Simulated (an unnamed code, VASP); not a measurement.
**One calculation of FeBi, two programs**

INCAR

```
ALGO = Normal ; EDIFF = 1E-7
ENCUT = 520 ; GGA = PE
ISIF = 2 ; ISMEAR = 0
LASPH = True ; LCHARG = False
LREAL = False ; LWAVE = False
NBANDS = 18 ; NELM = 80
PREC = Accurate ; SIGMA = 0.0512
```

File KPOINTS:

```
k-points
0
Gamma
  10 10 10
```

POSCAR

```
FeBi
1.0
    0.0000000000      2.8884190000      2.8884190000
    2.8884190000      0.0000000000      2.8884190000
    2.8884190000      2.8884190000      0.0000000000
Bi Fe
1 1
Direct
    0.0000000000      0.0000000000      0.0000000000
    0.5000000000      0.5000000000      0.5000000000
```

Input for the unnamed code:

```yaml
crystal:
  lattice:
    - [0.0, 2.888419, 2.888419]
    - [2.888419, 0.0, 2.888419]
    - [2.888419, 2.888419, 0.0]
  atoms:
    - { symbol: Bi, position: [0.0, 0.0, 0.0] }
    - { symbol: Fe, position: [0.5, 0.5, 0.5] }
  symmetry: { tolerance: 0.0003 }
kpoints:
  mp_grid: { grid: [10, 10, 10], shift: [0, 0, 0] }
  band_path:
    path:
      - [0.0, 0.0, 0.0]
      - [0.5, 0.0, 0.5]
      - [0.625, 0.25, 0.625]
      - [0.375, 0.375, 0.75]
      - [0.0, 0.0, 0.0]
      - [0.5, 0.5, 0.5]
      - [0.5, 0.25, 0.75]
      - [0.5, 0.0, 0.5]
    npoints: 8
magnetization:
  spin_polarized: false
scf:
  occupations: { method: gaussian, width: 0.0512 }
  lower_state_search: "off"
  max_iter: 200
hamiltonian:
  pseudopotentials: { kind: paw }
  xc: pbe
basis:
  ecutwfc: 420
  fft_grid_basis: typed
output:
  forces: true
  stress: true
  eigenvalues: true
  bader: true
  populations: true
  elf: true
  write_potential: true
  volumetric_format: npy
  dos:
    e_range: [-12, 8]
    de: 0.05
    projected: { site_lists: { Bi: [Bi], Fe: [Fe] } }
checkpoint:
  read: saved_state
```

Alike in both runs: task single point; functional PBE; k mesh 10 × 10 × 10; occupations gaussian, width 0.0512 eV; no spin polarisation.

```csv
,VASP,unnamed code
version,VASP 6.6.1,unnamed code
potentials or method,"VASP PAW PBE potentials, release 64 (Bi_d, Fe)",PAW plane waves
plane-wave cutoff (eV),520,420
valence electrons in the cell,23,31
```

|  | VASP | unnamed code | unnamed code less VASP |
| --- | --- | --- | --- |
| pressure (GPa) | -12.4 | -12.4 | +0.02 |

With one functional, cell and mesh, what is left measures potentials, basis and numerics. The two sets of potentials don't hold the same shells in valence.

Caveats: spin-orbit coupling is left out, which moves the levels of the heavy elements. Spin polarisation is off, so any magnetic state and its effect on volume and gap are missing.
